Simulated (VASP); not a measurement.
A 63-atom supercell of BN (zinc blende) holds B vacancy in charge state +1. It is relaxed twice, once without spin polarisation (0 μB, with levels partly filled by the smearing) and once spin-polarised with the total moment held at 2 μB. Method: PBE GGA, VASP's PBE PAW potentials (set 64) (plane waves; VASP). Numerical set-up: PREC = Normal, LREAL = Auto, ISYM = 0, NELECT = 252.0, EDIFF = 1E-5, 400 eV cut-off, 1×1×1 Γ-centred mesh, Gaussian smearing of 0.050 eV, potentials B N.

The cell is charged, with a uniform compensating background. The supercell is sampled at Γ alone, which is coarse: total energies, pressure and levels can be off, energies of defects by several tenths of an eV.

**Question.** Which spin state lies lower, and by how much?

**Answer.** The state with 2 μB lies lower, by 0.39 eV against the run without spin polarisation. An open-shell singlet, which could lie below that run, was not tried.

The cell is a supercell with a defect, built from BN (zinc blende).
